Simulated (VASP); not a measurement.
MgSe (rock salt):

```
CELL_PARAMETERS angstrom
      0.00000     2.73000     2.73000
      2.73000     0.00000     2.73000
      2.73000     2.73000     0.00000
ATOMIC_POSITIONS crystal
  Mg 0.00000 0.00000 0.00000
  Se 0.50000 0.50000 0.50000
```

The lowest empty band near X, direction across the valley's axis, from mBJ (TB09) with spin-orbit coupling in VASP (PAW); its two spin partners are averaged. The gap over the points computed is 2.64 eV, and the next band on that side lies 1.88 eV away at the edge.

Settings: 400 eV cut-off, 9×9×9 Γ-centred mesh, Gaussian smearing of 0.050 eV, potentials Mg Se.

```
distance from the edge in k (1/Å)  distance in energy (meV)
---------------------------------  ------------------------
0.018                                                   4.4
0.025                                                   8.6
0.035                                                  16.8
0.050                                                  34.2
0.070                                                  66.7
```

Q: Fit E(1 + αE) = ħ²k²/2m* (ħ²/2m0 = 3.810 eV Å²) and predict the row at 0.095 1/Å.

A: The rows don't resolve α, so a parabola serves: the electron mass is m* = 0.279 m0, and so 123.0 meV. The run gave 121.9 meV, -1.1 meV from the fit.

Left out are points under 3 meV from the edge, since the levels carry 0.1 meV, and points farther than half the way to the next band.

The compound is MgSe in the rock salt structure. The cell was not relaxed at this level.
